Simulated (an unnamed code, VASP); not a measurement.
# Two plane-wave programs on NbBr

Contents of POSCAR:

```
NbBr
1.0
    0.0000000000      2.7453220000      2.7453220000
    2.7453220000      0.0000000000      2.7453220000
    2.7453220000      2.7453220000      0.0000000000
Nb Br
1 1
Direct
    0.0000000000      0.0000000000      0.0000000000
    0.5000000000      0.5000000000      0.5000000000
```

The input INCAR.step1:

```
PREC = Accurate
ENCUT = 520
ISMEAR = -1
SIGMA = 0.1
LREAL = False
LASPH = True
NELM = 80
NBANDS = 17
GGA = PE
ALGO = Normal
EDIFF = 1E-4
LWAVE = True
LCHARG = False
```

File INCAR.step2:

```
PREC = Accurate
ENCUT = 520
EDIFF = 1E-7
ISMEAR = -1
SIGMA = 0.1
LREAL = False
LASPH = True
NELM = 80
ALGO = Normal
ISIF = 2
LWAVE = False
LCHARG = True
METAGGA = R2SCAN
LMIXTAU = True
LELF = True
LVHAR = True
NBANDS = 17
ISTART = 1
```

The input KPOINTS:

```
Automatic mesh
0
Gamma
  6 6 6
```

Input for the unnamed code:

```yaml
crystal:
  lattice:
    - [0.0, 2.745322, 2.745322]
    - [2.745322, 0.0, 2.745322]
    - [2.745322, 2.745322, 0.0]
  atoms:
    - { symbol: Nb, position: [0.0, 0.0, 0.0] }
    - { symbol: Br, position: [0.5, 0.5, 0.5] }
  symmetry: { tolerance: 0.0003 }
kpoints:
  mp_grid: { grid: [6, 6, 6], shift: [0, 0, 0] }
magnetization:
  spin_polarized: false
scf:
  occupations: { method: fermi_dirac }
  mixing: { preconditioner: ldos }
hamiltonian:
  pseudopotentials: { kind: paw }
  xc: r2scan
basis:
  ecutwfc: 500
output:
  forces: true
  stress: true
  eigenvalues: true
```

The cell was built by a generator and needn't be a form met in nature.

Alike in both runs: task single point; functional r2SCAN; k mesh 6 × 6 × 6; no spin polarisation.

```csv
,VASP,unnamed code
version,VASP 6.6.1,unnamed code
potentials or method,"VASP PAW PBE potentials, release 64 (Nb_sv, Br)",PAW plane waves
plane-wave cutoff (eV),520,500
occupations,"fermi-dirac, width 0.1 eV",fermi-dirac
valence electrons in the cell,20,20
```

|  | VASP | unnamed code | unnamed code less VASP |
| --- | --- | --- | --- |
| gap on the k mesh at the Fermi level (eV) | none | none | - |
| pressure (GPa) | -4.5 | -4.4 | +0.05 |

A gap of «none» marks a metal or a gap that the smearing closes.

Caveats: the PAW data sets were made with another functional, which shifts forces and pressure a little (VASP).
